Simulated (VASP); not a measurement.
VASP runs on ZnCu2SnS4 (space group I-4) share one base input (PBE GGA, plane waves, VASP's PBE PAW potentials (set 64)) and change the settings named in each case.

### POSCAR
```
ZnCu2SnS4
1
   -2.7051450000     2.7051450000     5.4112100000
    2.7051450000    -2.7051450000     5.4112100000
    2.7051450000     2.7051450000    -5.4112100000
Zn Cu Sn S
1 2 1 4
Direct
  0.7500000000   0.2500000000   0.5000000000
  0.0000000000   0.0000000000   0.0000000000
  0.2500000000   0.7500000000   0.5000000000
  0.5000000000   0.5000000000   0.0000000000
  0.3643200000   0.3712400000   0.4775800000
  0.6287600000   0.1063400000   0.9930800000
  0.8936600000   0.8867400000   0.5224200000
  0.1132600000   0.6356800000   0.0069200000
```

INCAR:
```
! general
SYSTEM  = ZnCu2SnS4
PREC    = Accurate
ENCUT   = 300
LREAL   = .False.   ! projection in real space or not
LASPH   = .True.

! electronic loop
EDIFF   = 1E-6   ! SCF stop (eV)
NELM    = 100   ! most electronic steps
ALGO    = Normal
LMAXMIX = 4   ! l cut-off of mixed one-centre charges

! smearing
ISMEAR  = -1
SIGMA   = 0.05

! functional
GGA     = PE   ! PBE

! ions
ISIF    = 2   ! forces and stress, cell fixed

! output
LWAVE   = .False.
LCHARG  = .False.
```

**KPOINTS**
```
Automatic mesh
0
Gamma
5 5 5
0 0 0
```

POTCAR, in this order: Zn Cu Sn_d S (PBE.64 set). Program: vasp_std.

```tsv
change	E(σ→0) (eV/atom)	largest force (eV/Å)	−TS (eV)
base run	-4.0670	0.131	-0.0010
KPOINTS 2×2×2 Γ-centred mesh	-4.0432	0.079	-0.0117
ISYM = 0	-4.0670	0.132	-0.0010
NBANDS = 52	-4.0670	0.132	-0.0010
```
 Energies of different potentials or functionals have different zeros.  Unless said otherwise, spin-orbit coupling is left out, though it shifts the bands of the heavy elements here.

Left out are runs that ran out of time, are held back, or changed the cell or the kind of run, fixed moments of cells without a moment, rows past the twelfth, gaps on odd meshes, pressures of charged cells and columns that move by less than the noise.

The structure comes from a computed database's ZnCu2SnS4 entry, in the kesterite structure. The cell was not relaxed at this level, forces remain on its atoms.
